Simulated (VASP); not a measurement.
These are PBEsol GGA, VASP's PBE PAW potentials (set 64) (plane waves; VASP 6.6.1) values and carry that method's errors.

The input files of a VASP run:

INCAR:
```
! general
SYSTEM =YbSi2
PREC   =Accurate
ENCUT  =400   ! plane-wave cut-off (eV)
LREAL  =.FALSE.   ! projection in real space or not
LASPH  =.TRUE.
ICHARG =11   ! fixed density

! electronic loop
EDIFF  =1E-7
NELM   =100
ALGO   =Normal
LMAXMIX=6   ! l cut-off of mixed one-centre charges

! smearing
ISMEAR =0   ! Gaussian
SIGMA  =0.05

! functional
GGA    =PS

! output
LWAVE  =.FALSE.
LCHARG =.FALSE.
LORBIT =11
```

### KPOINTS
```
k-points along high-symmetry lines
10
Line-mode
Reciprocal
  0.000000   0.000000   0.000000 ! GAMMA
  0.500000   0.000000   0.000000 ! M

  0.500000   0.000000   0.000000 ! M
  0.333333   0.333333   0.000000 ! K

  0.333333   0.333333   0.000000 ! K
  0.000000   0.000000   0.000000 ! GAMMA

  0.000000   0.000000   0.000000 ! GAMMA
  0.000000   0.000000   0.500000 ! A

  0.000000   0.000000   0.500000 ! A
  0.500000   0.000000   0.500000 ! L

  0.500000   0.000000   0.500000 ! L
  0.333333   0.333333   0.500000 ! H

  0.333333   0.333333   0.500000 ! H
  0.000000   0.000000   0.500000 ! A

  0.500000   0.000000   0.500000 ! L
  0.500000   0.000000   0.000000 ! M

  0.333333   0.333333   0.500000 ! H
  0.333333   0.333333   0.000000 ! K
```

### POSCAR
```
YbSi2
1
    4.0332953117     0.0000000000     0.0000000000
   -2.0166476559     3.4929364462     0.0000000000
   -0.0000000000     0.0000000000     4.0194051383
Yb Si
1 2
Direct
  0.0000000000   0.0000000000   0.0000000000
  0.3333330000   0.6666670000   0.5000000000
  0.6666670000   0.3333330000   0.5000000000
```

POTCAR, in this order: Yb_2 Si (PBE.64 set). Program: vasp_std. Read from the step before: CHGCAR.

The resulting files:

### OSZICAR
```
       N       E                     dE             d eps       ncg     rms          rms(c)
DAV:   1     0.300842421580E+02    0.30084E+02   -0.62073E+03  2328   0.976E+02
DAV:   2    -0.124360968263E+02   -0.42520E+02   -0.39935E+02  2512   0.180E+02
DAV:   3    -0.138867755110E+02   -0.14507E+01   -0.13633E+01  2736   0.243E+01
DAV:   4    -0.139070913210E+02   -0.20316E-01   -0.20211E-01  2536   0.313E+00
DAV:   5    -0.139073878411E+02   -0.29652E-03   -0.29644E-03  2696   0.383E-01
DAV:   6    -0.139073938973E+02   -0.60562E-05   -0.60563E-05  2644   0.591E-02
DAV:   7    -0.139073940837E+02   -0.18637E-06   -0.18700E-06  2700   0.956E-03
DAV:   8    -0.139073940903E+02   -0.66126E-08   -0.62473E-08  2056   0.176E-03
   1 F= -.13907394E+02 E0= -.13905362E+02  d E =-.406349E-02
```

**OUTCAR**
```
 val. band max:        5.7250387122   @ k =   0.1481   0.1481   0.0000

 cond. band min:       5.7433099722   @ k =   0.5000   0.0000   0.4444



 k-point     1 :       0.0000    0.0000    0.0000
  band No.  band energies     occupation
      1     -15.9449      2.00000
      2     -15.8140      2.00000
      3     -15.8140      2.00000
      4      -6.2266      2.00000
      5       2.8870      2.00000
      6       2.8871      2.00000
      7       3.8719      2.00000
      8       5.1815      2.00000
      9       5.4559      2.00000
     10       7.2808      0.00000
     11       7.2808      0.00000
     12      10.3821      0.00000

 k-point     2 :       0.0556    0.0000    0.0000
  band No.  band energies     occupation
      1     -15.9440      2.00000
      2     -15.8198      2.00000
      3     -15.8152      2.00000
      4      -6.1860      2.00000
      5       2.5675      2.00000
      6       2.8573      2.00000
      7       3.8722      2.00000
      8       5.4618      2.00000
      9       5.5038      2.00000
     10       7.1838      0.00000
     11       7.3616      0.00000
     12      10.6037      0.00000

 k-point     3 :       0.1111    0.0000    0.0000
  band No.  band energies     occupation
      1     -15.9415      2.00000
      2     -15.8366      2.00000
      3     -15.8188      2.00000
      4      -6.0651      2.00000
      5       1.8936      2.00000
      6       2.7754      2.00000
      7       3.8746      2.00000
      8       5.4776      2.00000
      9       6.0310      0.00000
     10       7.1628      0.00000
     11       7.5965      0.00000
     12      10.2297      0.00000

 k-point     4 :       0.1667    0.0000    0.0000
  band No.  band energies     occupation
      1     -15.9376      2.00000
      2     -15.8621      2.00000
      3     -15.8243      2.00000
      4      -5.8665      2.00000
      5       1.1281      2.00000
      6       2.6596      2.00000
      7       3.8827      2.00000
...
```

The bands cross the Fermi level, so this is a metal: the "val. band max" and "cond. band min" lines give only the highest filled and lowest empty levels on the path, not the edges of a gap. The Yb_2 potential freezes a full 4f shell in the core, which fixes Yb as divalent and non-magnetic. 4f levels near the Fermi level, and any mixed or trivalent state of Yb, are missing. The density is held fixed in this step, so its total energy and stress have no physical meaning.

The structure comes from a measured YbSi2 entry (P6/mmm) of the Crystallography Open Database, whose conditions weren't checked. It was relaxed first, which changed the volume by +12 %. So large a swelling may come from the forced divalent state, since Yb²⁺ is larger than Yb³⁺, and the bands belong to this swollen cell.
